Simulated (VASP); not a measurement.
Level of theory: PBEsol GGA, VASP's PBE PAW potentials (set 64) (plane waves; VASP).

VASP input:

### POSCAR
```
Tb
1
    0.0000000000     2.4656783971     2.4656783971
    2.4656783971     0.0000000000     2.4656783971
    2.4656783971     2.4656783971     0.0000000000
Tb
1
Direct
  0.0000000000   0.0000000000   0.0000000000
```

### KPOINTS
```
k-points along high-symmetry lines
15
Line-mode
Reciprocal
  0.000000   0.000000   0.000000 ! GAMMA
  0.500000   0.000000   0.500000 ! X

  0.500000   0.000000   0.500000 ! X
  0.625000   0.250000   0.625000 ! U

  0.375000   0.375000   0.750000 ! K
  0.000000   0.000000   0.000000 ! GAMMA

  0.000000   0.000000   0.000000 ! GAMMA
  0.500000   0.500000   0.500000 ! L

  0.500000   0.500000   0.500000 ! L
  0.500000   0.250000   0.750000 ! W

  0.500000   0.250000   0.750000 ! W
  0.500000   0.000000   0.500000 ! X
```

INCAR:
```
ALGO=Normal
EDIFF=1E-7
ENCUT=400
GGA=PS
ICHARG=11
ISMEAR=0
LASPH=T
LCHARG=F
LMAXMIX=6
LORBIT=11
LREAL=F
LWAVE=F
NELM=100
PREC=Accurate
SIGMA=0.05
SYSTEM=Tb
```

POTCAR, in this order: Tb_3 (PBE.64 set). Program: vasp_std. Read from the step before: CHGCAR.

Output of the run:

**OSZICAR**
```
       N       E                     dE             d eps       ncg     rms          rms(c)
DAV:   1     0.243809608067E+01    0.24381E+01   -0.39401E+03  1448   0.738E+02
DAV:   2    -0.611186208827E+01   -0.85500E+01   -0.80181E+01  2256   0.838E+01
DAV:   3    -0.620464589196E+01   -0.92784E-01   -0.92343E-01  1960   0.656E+00
DAV:   4    -0.620503383617E+01   -0.38794E-03   -0.38794E-03  2208   0.361E-01
DAV:   5    -0.620503421496E+01   -0.37879E-06   -0.37852E-06  1896   0.763E-03
DAV:   6    -0.620503421569E+01   -0.72669E-09   -0.56148E-09  2184   0.320E-04
   1 F= -.62050342E+01 E0= -.62050147E+01  d E =-.390881E-04
```

### OUTCAR
```
 val. band max:        3.4402476739   @ k =   0.5000   0.2143   0.7143

 cond. band min:       3.6138360323   @ k =   0.5000   0.3929   0.6071



 k-point     1 :       0.0000    0.0000    0.0000
  band No.  band energies     occupation
      1     -18.4890      2.00000
      2     -18.4890      2.00000
      3     -18.4890      2.00000
      4      -1.6116      2.00000
      5       5.3235      0.00000
      6       5.3235      0.00000
      7       5.3235      0.00000
      8       7.8368      0.00000

 k-point     2 :       0.0357    0.0000    0.0357
  band No.  band energies     occupation
      1     -18.5013      2.00000
      2     -18.4932      2.00000
      3     -18.4932      2.00000
      4      -1.5592      2.00000
      5       5.2549      0.00000
      6       5.3546      0.00000
      7       5.3546      0.00000
      8       7.7493      0.00000

 k-point     3 :       0.0714    0.0000    0.0714
  band No.  band energies     occupation
      1     -18.5372      2.00000
      2     -18.5054      2.00000
      3     -18.5054      2.00000
      4      -1.4039      2.00000
      5       5.0630      0.00000
      6       5.4477      0.00000
      7       5.4477      0.00000
      8       7.4989      0.00000

 k-point     4 :       0.1071    0.0000    0.1071
  band No.  band energies     occupation
      1     -18.5941      2.00000
      2     -18.5251      2.00000
      3     -18.5251      2.00000
      4      -1.1524      2.00000
      5       4.7814      0.00000
      6       5.6027      0.00000
      7       5.6027      0.00000
      8       7.1193      0.00000

 k-point     5 :       0.1429    0.0000    0.1429
  band No.  band energies     occupation
      1     -18.6680      2.00000
      2     -18.5511      2.00000
      3     -18.5511      2.00000
      4      -0.8160      2.00000
      5       4.4474      0.00000
      6       5.8189      0.00000
      7       5.8189      0.00000
      8       6.6590      0.00000
...
```

The 4f electrons are frozen in the core of the lanthanide potential, so 4f levels and their magnetism are missing. The result is a metal: band 5 is empty at Γ and filled further towards X. The "val. band max" and "cond. band min" in the output are only the highest filled and lowest empty levels at the sampled k-points, not the edges of a gap. The density is held fixed in this step, so its total energy and stress have no physical meaning.

The structure was generated: Tb was put into the fcc type (Fm-3m), which need not be its known phase. It was relaxed first, which changed the volume by -6 %.
